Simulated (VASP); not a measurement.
These are PBE GGA, VASP's PBE PAW potentials (set 64) (plane waves; VASP) values and carry that method's errors.

The input files of a VASP run:

INCAR:
```
ALGO=Normal
EDIFF=1E-6
EDIFFG=-0.01
ENCUT=400
GGA=PE
IBRION=2
ISIF=2
ISMEAR=1
LASPH=T
LCHARG=F
LMAXMIX=4
LREAL=F
LWAVE=F
NELM=100
NSW=40
PREC=Accurate
SIGMA=0.1
SYSTEM=TiSe2
```

### POSCAR
```
TiSe2
1
    1.8054000000    -3.1270450000     0.0000000000
    1.8054000000     3.1270450000     0.0000000000
    0.0000000000     0.0000000000     6.1302000000
Ti Se
1 2
Direct
  0.0252388642   0.0412284007   0.0000000000
  0.3333330000   0.6666670000   0.2550000000
  0.6666670000   0.3333330000   0.7450000000
```

File KPOINTS:
```
Automatic mesh
0
Gamma
7 7 4
0 0 0
```

POTCAR, in this order: Ti_sv Se (PBE.64 set). Program: vasp_std.

Output of the run:

OUTCAR:
```
 ion  position               nearest neighbor table
   1  0.025  0.041  0.000-   2 2.50   3 2.55   3 2.57   2 2.65   2 2.67   3 2.71
   2  0.333  0.667  0.255-   1 2.50   1 2.65   1 2.67
   3  0.667  0.333  0.745-   1 2.55   1 2.57   1 2.71
  LATTYP: Found a hexagonal cell.
 ALAT       =     3.6108004088
 C/A-ratio  =     1.6977399208
 Subroutine PRICEL returns:
 Original cell was already a primitive cell.
 Subroutine GETGRP returns: Found  1 space group operations
The static configuration has the point symmetry C_1 .
The dynamic configuration has the point symmetry C_1 .
 Subroutine INISYM returns: Found  1 space group operations
 Subroutine IBZKPT returns following result:
 Found     99 irreducible k-points:

 Following reciprocal coordinates:
            Coordinates               Weight
  0.000000  0.000000  0.000000      1.000000
  0.142857  0.000000  0.000000      2.000000
  0.000000  0.142857  0.000000      2.000000
 -0.142857  0.142857  0.000000      2.000000
  0.285714  0.000000  0.000000      2.000000
  0.000000  0.285714  0.000000      2.000000
 -0.285714  0.285714  0.000000      2.000000
...
```

**OSZICAR**
```
...
DAV:   6    -0.181454738518E+02   -0.27730E-05   -0.18274E-05  3840   0.361E-02    0.700E-03
DAV:   7    -0.181454741113E+02   -0.25951E-06   -0.65800E-07  2488   0.783E-03
   2 F= -.18145474E+02 E0= -.18145556E+02  d E =-.147451E-01
       N       E                     dE             d eps       ncg     rms          rms(c)
DAV:   1    -0.181472182005E+02   -0.17443E-02   -0.13194E+00  3168   0.108E+01    0.421E-01
DAV:   2    -0.181526739224E+02   -0.54557E-02   -0.66874E-02  3432   0.196E+00    0.282E-01
DAV:   3    -0.181523827028E+02    0.29122E-03   -0.78072E-03  4696   0.642E-01    0.152E-01
DAV:   4    -0.181522169618E+02    0.16574E-03   -0.13236E-03  3912   0.231E-01    0.115E-01
DAV:   5    -0.181522086266E+02    0.83352E-05   -0.26584E-04  3360   0.119E-01    0.258E-02
DAV:   6    -0.181522123002E+02   -0.36737E-05   -0.29374E-05  3952   0.458E-02    0.928E-03
DAV:   7    -0.181522124200E+02   -0.11983E-06   -0.14868E-06  3040   0.110E-02
   3 F= -.18152212E+02 E0= -.18152257E+02  d E =-.214834E-01
       N       E                     dE             d eps       ncg     rms          rms(c)
DAV:   1    -0.181522123870E+02   -0.86754E-07   -0.17994E-03  3168   0.396E-01    0.146E-02
DAV:   2    -0.181522201364E+02   -0.77494E-05   -0.91515E-05  3440   0.725E-02    0.101E-02
DAV:   3    -0.181522200126E+02    0.12380E-06   -0.95114E-06  3640   0.227E-02
   4 F= -.18152220E+02 E0= -.18152261E+02  d E =-.214910E-01
       N       E                     dE             d eps       ncg     rms          rms(c)
DAV:   1    -0.181512728656E+02    0.94727E-03   -0.25878E-01  3976   0.114E+01    0.118E-01
DAV:   2    -0.181538053417E+02   -0.25325E-02   -0.26608E-02  3168   0.155E+00    0.580E-02
DAV:   3    -0.181538156418E+02   -0.10300E-04   -0.42408E-04  4448   0.200E-01    0.373E-02
DAV:   4    -0.181538211505E+02   -0.55087E-05   -0.16375E-04  4008   0.963E-02    0.290E-02
DAV:   5    -0.181538123337E+02    0.88167E-05   -0.93366E-05  4384   0.668E-02    0.596E-03
DAV:   6    -0.181538125103E+02   -0.17660E-06   -0.24997E-06  2544   0.173E-02
   5 F= -.18153813E+02 E0= -.18153611E+02  d E =-.159250E-02
       N       E                     dE             d eps       ncg     rms          rms(c)
DAV:   1    -0.181364668284E+02    0.17346E-01   -0.23330E+00  3968   0.340E+01    0.355E-01
DAV:   2    -0.181591689412E+02   -0.22702E-01   -0.23860E-01  3168   0.466E+00    0.175E-01
DAV:   3    -0.181592626092E+02   -0.93668E-04   -0.41036E-03  4408   0.611E-01    0.116E-01
DAV:   4    -0.181592880386E+02   -0.25429E-04   -0.15865E-03  4224   0.290E-01    0.959E-02
DAV:   5    -0.181592113773E+02    0.76661E-04   -0.83637E-04  4040   0.212E-01    0.164E-02
DAV:   6    -0.181592137490E+02   -0.23716E-05   -0.32068E-05  3560   0.605E-02    0.987E-03
DAV:   7    -0.181592131931E+02    0.55590E-06   -0.26299E-06  2920   0.164E-02
   6 F= -.18159213E+02 E0= -.18158978E+02  d E =-.699318E-02
       N       E                     dE             d eps       ncg     rms          rms(c)
DAV:   1    -0.180733818117E+02    0.85832E-01   -0.93757E+00  3976   0.670E+01    0.700E-01
DAV:   2    -0.181636907022E+02   -0.90309E-01   -0.94672E-01  3168   0.937E+00    0.324E-01
DAV:   3    -0.181643735662E+02   -0.68286E-03   -0.15543E-02  4440   0.118E+00    0.215E-01
DAV:   4    -0.181644930322E+02   -0.11947E-03   -0.49025E-03  3912   0.518E-01    0.174E-01
DAV:   5    -0.181642573126E+02    0.23572E-03   -0.26109E-03  4032   0.376E-01    0.288E-02
DAV:   6    -0.181642654282E+02   -0.81156E-05   -0.10282E-04  3440   0.102E-01    0.193E-02
DAV:   7    -0.181642628164E+02    0.26119E-05   -0.10684E-05  4432   0.294E-02    0.907E-03
DAV:   8    -0.181642626216E+02    0.19473E-06   -0.46757E-06  3288   0.165E-02
   7 F= -.18164263E+02 E0= -.18164363E+02  d E =-.120426E-01
       N       E                     dE             d eps       ncg     rms          rms(c)
DAV:   1    -0.181561929292E+02    0.80699E-02   -0.87171E-01  3984   0.209E+01    0.209E-01
DAV:   2    -0.181647365021E+02   -0.85436E-02   -0.90039E-02  3168   0.284E+00    0.992E-02
DAV:   3    -0.181648048344E+02   -0.68332E-04   -0.15411E-03  4400   0.374E-01    0.656E-02
DAV:   4    -0.181648116890E+02   -0.68546E-05   -0.44911E-04  3960   0.158E-01    0.529E-02
DAV:   5    -0.181647922622E+02    0.19427E-04   -0.22809E-04  4048   0.116E-01    0.870E-03
DAV:   6    -0.181647930367E+02   -0.77449E-06   -0.10178E-05  3432   0.337E-02    0.569E-03
DAV:   7    -0.181647927604E+02    0.27627E-06   -0.75630E-07  2064   0.911E-03
   8 F= -.18164793E+02 E0= -.18164896E+02  d E =-.125727E-01
       N       E                     dE             d eps       ncg     rms          rms(c)
DAV:   1    -0.181607969828E+02    0.39961E-02   -0.50810E-01  3960   0.158E+01    0.177E-01
DAV:   2    -0.181661763517E+02   -0.53794E-02   -0.57823E-02  3168   0.231E+00    0.832E-02
DAV:   3    -0.181662424106E+02   -0.66059E-04   -0.14701E-03  4440   0.362E-01    0.548E-02
DAV:   4    -0.181662302240E+02    0.12187E-04   -0.30969E-04  3808   0.135E-01    0.420E-02
DAV:   5    -0.181662221855E+02    0.80385E-05   -0.11077E-04  4024   0.976E-02    0.888E-03
DAV:   6    -0.181662230725E+02   -0.88700E-06   -0.84281E-06  3504   0.284E-02
   9 F= -.18166223E+02 E0= -.18166320E+02  d E =-.143031E-02
       N       E                     dE             d eps       ncg     rms          rms(c)
DAV:   1    -0.181655438421E+02    0.67834E-03   -0.74080E-02  3960   0.603E+00    0.691E-02
DAV:   2    -0.181663282303E+02   -0.78439E-03   -0.84509E-03  3168   0.882E-01    0.314E-02
DAV:   3    -0.181663386570E+02   -0.10427E-04   -0.21131E-04  4472   0.137E-01    0.205E-02
DAV:   4    -0.181663375718E+02    0.10852E-05   -0.44460E-05  3792   0.512E-02    0.161E-02
DAV:   5    -0.181663362395E+02    0.13323E-05   -0.16717E-05  4088   0.368E-02    0.348E-03
DAV:   6    -0.181663363273E+02   -0.87777E-07   -0.10642E-06  1808   0.106E-02
  10 F= -.18166336E+02 E0= -.18166436E+02  d E =-.154357E-02
       N       E                     dE             d eps       ncg     rms          rms(c)
DAV:   1    -0.181663894606E+02   -0.53221E-04   -0.30052E-02  4000   0.315E+00    0.437E-02
DAV:   2    -0.181666204640E+02   -0.23100E-03   -0.24626E-03  3168   0.461E-01    0.207E-02
DAV:   3    -0.181666217322E+02   -0.12683E-05   -0.61027E-05  4704   0.687E-02    0.141E-02
DAV:   4    -0.181666209871E+02    0.74514E-06   -0.16484E-05  3696   0.290E-02    0.112E-02
DAV:   5    -0.181666200275E+02    0.95962E-06   -0.67198E-06  3992   0.212E-02
  11 F= -.18166620E+02 E0= -.18166719E+02  d E =-.283700E-03
       N       E                     dE             d eps       ncg     rms          rms(c)
DAV:   1    -0.181661231486E+02    0.49784E-03   -0.89346E-02  4000   0.543E+00    0.757E-02
DAV:   2    -0.181668103011E+02   -0.68715E-03   -0.73283E-03  3168   0.796E-01    0.357E-02
DAV:   3    -0.181668149862E+02   -0.46851E-05   -0.18461E-04  4696   0.119E-01    0.243E-02
DAV:   4    -0.181668128401E+02    0.21460E-05   -0.49898E-05  3912   0.504E-02    0.192E-02
DAV:   5    -0.181668106067E+02    0.22335E-05   -0.19598E-05  4328   0.359E-02    0.357E-03
DAV:   6    -0.181668105990E+02    0.77257E-08   -0.11427E-06  2072   0.117E-02
  12 F= -.18166811E+02 E0= -.18166910E+02  d E =-.474272E-03
       N       E                     dE             d eps       ncg     rms          rms(c)
DAV:   1    -0.181668123494E+02   -0.17427E-05   -0.40740E-03  3968   0.956E-01    0.181E-02
DAV:   2    -0.181668382863E+02   -0.25937E-04   -0.28763E-04  3288   0.150E-01    0.957E-03
DAV:   3    -0.181668385421E+02   -0.25585E-06   -0.13987E-05  4616   0.297E-02    0.617E-03
DAV:   4    -0.181668382527E+02    0.28947E-06   -0.29629E-06  2784   0.122E-02
  13 F= -.18166838E+02 E0= -.18166938E+02  d E =-.276537E-04
```

File OUTCAR:
```
------------------------ aborting loop because EDIFF is reached ----------------------------------------
  FORCE on cell =-STRESS in cart. coord.  units (eV):
  Direction    XX          YY          ZZ          XY          YZ          ZX
  --------------------------------------------------------------------------------------
  Total       -1.0775704     -1.0687817      0.3151653     -0.0044829     -0.0117052     -0.0114942
  in kB      -24.9427333    -24.7392977      7.2951936     -0.1037669     -0.2709433     -0.2660583
  external PRESSURE =     -14.1289458 kB  Pullay stress =       0.0000000 kB
  volume of cell :       69.22
      direct lattice vectors                 reciprocal lattice vectors
     1.805400000 -3.127045000  0.000000000     0.276946937 -0.159895364  0.000000000
     1.805400000  3.127045000  0.000000000     0.276946937  0.159895364  0.000000000
     0.000000000  0.000000000  6.130200000     0.000000000  0.000000000  0.163126815
  FREE ENERGIE OF THE ION-ELECTRON SYSTEM (eV)
  ---------------------------------------------------
  free  energy   TOTEN  =       -18.1668382527 eV

  energy  without entropy=      -18.1671375665  energy(sigma->0) =      -18.16693802

 reached required accuracy - stopping structural energy minimisation
```
(Selected blocks of OUTCAR.)

File CONTCAR:
```
TiSe2
   1.00000000000000
     1.8053999999999999   -3.1270449999999999    0.0000000000000000
     1.8053999999999999    3.1270449999999999    0.0000000000000000
     0.0000000000000000    0.0000000000000000    6.1302000000000003
  Ti              Se
     1     2
Direct
     0.0085603622587289    0.0139860831522797    0.0000065902526249
     0.3417460171476551    0.6805670279386120    0.2477087190237240
     0.6749324847936146    0.3466752896091079    0.7522846907236512
```

File OUTCAR:
```
 val. band max:        4.2129006629   @ k =   0.0000   0.4286   0.2500

 cond. band min:       4.2653670803   @ k =   0.0000   0.0000   0.0000


 Fermi energy:         4.2244857906

 k-point     1 :       0.0000    0.0000    0.0000
  band No.  band energies     occupation
      1     -53.5654      2.00000
      2     -29.7858      2.00000
      3     -29.7813      2.00000
      4     -29.7811      2.00000
      5      -9.5150      2.00000
      6      -8.2289      2.00000
      7      -0.8183      2.00000
      8       1.8106      2.00000
      9       1.8117      2.00000
     10       4.2654      0.36801
     11       4.4845     -0.00147
     12       4.4864     -0.00134
     13       4.5618     -0.00002
     14       4.5627     -0.00002
     15       4.8689     -0.00000
     16       7.3786      0.00000

 k-point     2 :       0.1429    0.0000    0.0000
  band No.  band energies     occupation
      1     -53.5641      2.00000
      2     -29.7943      2.00000
      3     -29.7842      2.00000
      4     -29.7830      2.00000
      5      -9.3192      2.00000
      6      -8.1682      2.00000
      7      -0.5492      2.00000
      8       1.3944      2.00000
      9       1.8677      2.00000
     10       2.8826      2.00000
     11       3.6540      2.00000
     12       4.1503      1.94740
     13       4.6383     -0.00000
     14       5.2350     -0.00000
     15       5.2466     -0.00000
     16       6.9638      0.00000

 k-point     3 :       0.0000    0.1429    0.0000
  band No.  band energies     occupation
      1     -53.5641      2.00000
      2     -29.7944      2.00000
      3     -29.7841      2.00000
      4     -29.7830      2.00000
      5      -9.3192      2.00000
      6      -8.1682      2.00000
      7      -0.5492      2.00000
      8       1.3946      2.00000
      9       1.8667      2.00000
     10       2.8838      2.00000
     11       3.6539      2.00000
     12       4.1501      1.94830
     13       4.6386     -0.00000
...
```

The compound is TiSe2 in the 1T layered structure. In the starting cell atoms are displaced from their ideal sites. This run relaxes the ions in a fixed cell.
